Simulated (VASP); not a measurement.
Method: PBEsol GGA, VASP's PBE PAW potentials (set 64) (plane waves; VASP 6.6.1). Each cell was relaxed at this level.

Without a dispersion term in the relaxation, distances and binding between the weakly bound layers, chains or molecules are unreliable, and so is what depends on them.

Question: Which of these has an unstable (imaginary) mode at Γ?
(A) LuHg, Pm-3m (221)
(B) GeS, Cmcm (63)
(C) Mg3Al, Pmm2 (25)
(D) BeBr2, Ibam (72)

Answer: B, GeS, Cmcm (63). Its optical Γ-point modes are 134i, 126i, 36i, 32, 103, 188, 189, 256, 281 cm⁻¹.
